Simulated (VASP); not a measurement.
# Ti19Al5 in VASP: further runs, part 2 of 2

VASP 6.6.1. Earlier steps stand in the parts before.

## Step 3: Single point, PBE

Contents of INCAR:

```
SYSTEM = Ti19Al5
ALGO = Normal
EDIFF = 1E-6
ENCUT = 520
GGA = PE
ISIF = 2
ISMEAR = -1
ISYM = 0
LASPH = .TRUE.
LCHARG = .FALSE.
LREAL = Auto
LWAVE = .FALSE.
NBANDS = 140
NELM = 60
PREC = Accurate
SIGMA = 0.2163
```

Contents of KPOINTS:

```
Automatic mesh
0
Gamma
  1 1 1
  0.25 0.25 0.25
```

Contents of POSCAR:

```
Ti19Al5
1.0
    7.7665530000     -0.1286440000      0.2320170000
   -0.1286440000      7.6697090000      0.0303640000
    0.2320170000      0.0303640000      7.4366650000
Ti Al
19 5
Direct
    0.8826281697      0.4375744140      0.2216900654
    0.3830975531      0.1618681163      0.3261050338
    0.7686358417      0.9401044178      0.8140256536
    0.3552474818      0.2518986656      0.7442034694
    0.0746529005      0.7460555930      0.2302842774
    0.0225064284      0.0882226729      0.2538561751
    0.6572927121      0.2504674066     -0.0515201741
    0.2791112346      0.3856377221      0.1408206427
    1.0149174028      0.3210341009      0.8818634468
    0.8198381317      0.6691678891      0.4614107268
    0.2006815659      0.7814226699      0.5648134409
    0.5237204955      0.8866760001      0.5894678477
    0.1131876835      1.0024369940      0.9186497625
    0.4351136394      0.7947787693      0.2559570152
    0.8036637121      0.9585141807      0.1597179693
    0.0502950480      0.4310905952      0.5466584899
    0.6660699790      0.2416608767      0.5276743878
    0.2931227077      0.6354254231      0.8621851988
    0.6222858664      0.6558121331      0.1018681117
    0.4514940338      0.5135138165      0.4524587803
    0.9658707250      0.6836673793      0.8085766531
    0.0468406593      0.0886261911      0.6019850464
    0.6510995828      0.5391668398      0.7196117569
    0.4240173867      0.9497151435      0.9244997062
```

Potentials or basis: VASP PAW PBE potentials, release 64 (Ti_sv, Al).

The run is started by

```sh
$ cat potpaw_PBE.64/Ti_sv/POTCAR potpaw_PBE.64/Al/POTCAR > POTCAR
$ mpirun -np 1 vasp_std > vasp.out
```

OUTCAR:

```text
SYSTEM = Ti19Al5
   EDIFF = 1E-6
   ENCUT = 520
   GGA = PE
   ISIF = 2
   ISMEAR = -1
   ISYM = 0
   LASPH = .TRUE.
   LREAL = Auto
   NELM = 60
   PREC = Accurate

 ion  position               nearest neighbor table
   1  0.883  0.438  0.222-  10 2.56   5 2.76  16 2.82   9 2.83  19 2.85
   2  0.383  0.162  0.326-   8 2.39  17 2.79  14 2.90  20 2.91
   3  0.769  0.940  0.814-  21 2.53  15 2.61  12 2.63   7 2.74  24 2.76  22 2.80  13 2.86
   4  0.355  0.252  0.744-  24 2.75  17 2.82   9 2.85   7 2.87  13 2.88  22 2.93  20 2.99  23 3.13

   5  0.075  0.746  0.230-  10 2.59   6 2.67  11 2.74   1 2.76  15 2.78  14 2.83
   6  0.023  0.088  0.254-  15 2.10  22 2.61  13 2.64   5 2.67
   7  0.657  0.250  0.948-   3 2.74  23 2.79   9 2.83   4 2.87  24 2.90
   8  0.279  0.386  0.141-   2 2.39  18 2.81  20 2.91
   9  0.015  0.321  0.882-  13 2.60  16 2.62  22 2.76   7 2.83   1 2.83   4 2.85  21 2.87
  10  0.820  0.669  0.461-  23 2.45   1 2.56   5 2.59  16 2.70  21 2.89  20 3.07
  11  0.201  0.781  0.565-  21 2.58  18 2.62  12 2.63  22 2.69   5 2.74  14 2.84  16 2.90  20 2.97

  12  0.524  0.887  0.589-  24 2.62  11 2.63   3 2.63  14 2.71  23 3.05  20 3.09
  13  0.113  0.002  0.919-  24 2.47  22 2.53   9 2.60   6 2.64  21 2.81   3 2.86   4 2.88  15 2.92
[... 191 lines left out ...]
      2     -49.6442      2.00000
      3     -49.5418      2.00000
      4     -49.5281      2.00000
      5     -49.4939      2.00000
      6     -49.4790      2.00000
[... 125 lines left out ...]
    132       7.8788      0.11404
    133       7.9004      0.10375
 [bands above 133 left out]

------------------------ aborting loop because EDIFF is reached ----------------------------------------

  FORCE on cell =-STRESS in cart. coord.  units (eV):
  Direction    XX          YY          ZZ          XY          YZ          ZX
  --------------------------------------------------------------------------------------
  -------------------------------------------------------------------------------------
  Total       -3.5445961     -4.4082288      0.0837070     -6.8487008     -4.8721308      2.6204033
  in kB      -12.8359047    -15.9633433      0.3031249    -24.8009275    -17.6432533      9.4891620
  external PRESSURE =      -9.4987077 kB  Pullay stress =       0.0000000 kB

 VOLUME and BASIS-vectors are now :
 -----------------------------------------------------------------------------
  energy-cutoff  :      520.00
  volume of cell :      442.44
      direct lattice vectors                 reciprocal lattice vectors
     7.766553000 -0.128644000  0.232017000     0.128913747  0.002178228 -0.004030882
    -0.128644000  7.669709000  0.030364000     0.002178228  0.130421956 -0.000600473
     0.232017000  0.030364000  7.436665000    -0.004030882 -0.000600473  0.134597090

 POSITION                                       TOTAL-FORCE (eV/Angst)
 -----------------------------------------------------------------------------------
      6.85012      3.24926      1.86671        -0.041806     -1.089483     -0.576173
      3.03019      1.20210      2.51893        -0.289667     -1.004024      0.319876
      6.03758      7.13616      6.26052        -0.693429      0.485659     -0.994253
      2.89931      1.90889      5.62446         0.165078      0.436436     -0.433955
      0.53725      5.71942      1.75252         1.070559     -0.909455     -1.374442
      0.22235      0.68146      1.89574         1.463094      2.065879      1.206540
[... 16 lines left out ...]
      5.15440      4.07334      5.51895        -0.513636     -0.240350      1.927786
      3.38548      7.25756      7.00241         1.654935      0.362220      1.135114
 -----------------------------------------------------------------------------------
    total drift:                               -0.009287     -0.010350      0.016137

  FREE ENERGIE OF THE ION-ELECTRON SYSTEM (eV)
  ---------------------------------------------------
  free  energy   TOTEN  =      -163.6689998468 eV

  energy  without entropy=     -158.7348014028  energy(sigma->0) =     -161.20190062
```

stdout:

```text
POSCAR found type information on POSCAR TiAl
 POSCAR found :  2 types and      24 ions
 scaLAPACK will be used
 LDA part: xc-table for (Slater+PW92), standard interpolation
 POSCAR, INCAR and KPOINTS ok, starting setup
 FFT: planning ... GRIDC
 FFT: planning ... GRID_SOFT
 FFT: planning ... GRID
 WAVECAR not read
 entering main loop
```

It took 4.9 min on 1 thread of Intel Xeon Platinum 8488C (Sapphire Rapids), shared host; peak memory 0.46 GiB.

What came out:

```yaml
Free_energy: -163.6690 eV
Pressure: -0.9 GPa
Largest_force: 2.804 eV/Å
Band_gap_on_the_k_mesh: zero (an odd number of electrons rules out a gap without spin polarisation)
```

Forces on the atoms (eV/Å):
```
Ti  -0.042 -1.089 -0.576
Ti  -0.290 -1.004  0.320
Ti  -0.693  0.486 -0.994
Ti   0.165  0.436 -0.434
Ti   1.071 -0.909 -1.374
Ti   1.463  2.066  1.207
Ti  -0.573  0.289  0.541
Ti  -0.422  0.773 -0.494
Ti  -0.337  0.289  0.714
Ti  -0.533  2.088 -0.762
Ti   0.068  0.309 -0.499
Ti   0.231 -0.012 -0.271
Ti  -0.535 -1.042  0.558
Ti  -1.131  1.473 -0.056
Ti  -2.383 -0.226 -0.076
Ti   0.537  0.484 -1.117
Ti   1.694 -0.404 -0.244
Ti   0.714 -1.376  0.689
Ti   0.980 -1.789 -1.077
Al  -0.306 -0.225  0.082
Al  -0.555 -1.008  1.354
Al  -0.265  0.271 -0.552
Al  -0.514 -0.240  1.928
Al   1.655  0.362  1.135
```

Caveat: the k points lie up to 0.85 Å⁻¹ apart, too coarse for converged energies and pressures of a metal; the atoms stand as in a frame of molecular dynamics.

## Step 4: Single point, PBE

Contents of INCAR:

```
  PREC = Accurate
  ENCUT = 520
  EDIFF = 1E-6
  ISMEAR = -1
  SIGMA = 0.156
  LREAL = Auto
  LASPH = T
  NELM = 100
  ALGO = Normal
  ISIF = 2
  LWAVE = F
  LCHARG = F
  GGA = PE
  ISYM = 0
  NBANDS = 140
```

KPOINTS is that of step 3.

Contents of POSCAR:

```
Ti19Al5
1.0
    7.7665530000     -0.1286440000      0.2320170000
   -0.1286440000      7.6697090000      0.0303640000
    0.2320170000      0.0303640000      7.4366650000
Ti Al
19 5
Direct
    0.8658258572      0.4285983113      0.2446639351
    0.3693334696      0.1586097409      0.3682972583
    0.7463229409      0.9782739350      0.8224069634
    0.3547142406      0.2181957107      0.7216523766
    0.0837128230      0.6860690086      0.2571302328
    0.0278627278      0.1389483900      0.1996988360
    0.5994243370      0.2836996620      0.9979414303
    0.2545718531      0.3724500026      0.1086156134
    0.9259260461      0.2885904854      0.8620994297
    0.8333126130      0.7368633026      0.4560849776
    0.2407773054      0.8508443040      0.5915011010
    0.5614807844      0.8673969096      0.5701570896
    0.0902413962      1.0177287632      0.9300013038
    0.4641959984      0.8149741011      0.2481831256
    0.7500063746      0.9454749616      0.1519562020
    0.0645778567      0.4395678289      0.5221057829
    0.7080738533      0.2658916849      0.5394745217
    0.3354811991      0.6143412337      0.8807190860
    0.5753865824      0.5847396243      0.0903462099
    0.4475222421      0.5289744413      0.4794828666
    0.9817129620      0.7030224323      0.8795944594
    0.0300332363      0.1002910411      0.5553779203
    0.7088033715      0.5670119893      0.7146404761
    0.3917999731     -0.0169406343     -0.0447750260
```

The run is started by

```sh
$ cat potpaw_PBE.64/Ti_sv/POTCAR potpaw_PBE.64/Al/POTCAR > POTCAR
$ mpirun -np 1 vasp_std > vasp.out
```

Run time: 2.4 min. Hardware: 1 thread of Intel Xeon Platinum 8488C (Sapphire Rapids), shared host; peak memory 0.45 GiB.

The run converged. Its results:

```
Free energy            : -161.9791 eV
Pressure               : -1.3 GPa
Largest force          : 2.509 eV/Å
Band gap on the k mesh : zero (an odd number of electrons rules out a gap without spin polarisation)
```

Forces in eV/Å, atoms in the order of the input:
```
Ti  -0.877  0.158 -0.770
Ti   0.238 -0.167 -0.440
Ti   0.022 -0.300 -1.365
Ti  -0.204  1.206 -0.644
Ti   1.627  1.487 -1.199
Ti  -0.143 -0.324  1.550
Ti   0.130 -0.872 -0.105
Ti  -0.368  0.086 -0.430
Ti   0.226  1.443  0.273
Ti   0.636  0.873 -0.695
Ti  -0.406 -1.062  0.219
Ti  -0.312  0.884  0.668
Ti  -0.719 -0.643 -1.535
Ti  -2.155  0.062  0.671
Ti   0.913  0.577  1.085
Ti   0.297  0.834  0.530
Ti   0.040 -1.227 -0.097
Ti  -0.478  0.547 -1.279
Ti   1.651  0.188  0.703
Al  -0.353 -0.303 -0.316
Al  -0.221 -1.323  0.000
Al  -0.724 -0.393  0.720
Al  -0.979 -0.869  2.022
Al   2.158 -0.860  0.435
```

Stress tensor (GPa, compression positive):
```
-0.85 -0.56  0.53
-0.56 -2.03 -1.28
 0.53 -1.28 -1.06
```

Levels at points of the mesh, in eV from the Fermi level:
| k point | band 119 | band 120 | band 121 | band 122 | band 123 | band 124 | band 125 | band 126 |
| --- | --- | --- | --- | --- | --- | --- | --- | --- |
| (0.25, 0.25, 0.25) | -0.20 | -0.10 | -0.08 | -0.02 | 0.08 | 0.14 | 0.19 | 0.23 |

Caveat: the k points lie up to 0.85 Å⁻¹ apart, too coarse for converged energies and pressures of a metal; the atoms stand as in a frame of molecular dynamics.

## Step 5: The runs side by side

```csv
cell,smearing,gap on the mesh (eV),pressure (GPa),largest force (eV/Å)
"as given, atomic positions A",fermi-dirac 0.2163 eV,none,1.5,3.36
"as given, atomic positions B",fermi-dirac 0.2163 eV,none,-0.9,2.80
"as given, atomic positions C",fermi-dirac 0.156 eV,none,-1.3,2.51
```

Alike in all rows: task single point; level PBE; potentials or basis VASP PAW PBE potentials, release 64 (Ti_sv, Al); no spin polarisation; k mesh 1 × 1 × 1, shifted; cutoff (eV) 520.

Caveats: all runs use coarse meshes; the atoms stand as in a frame of molecular dynamics.

Total energies depend on the potentials used, so only differences within one code and one set of settings carry meaning.
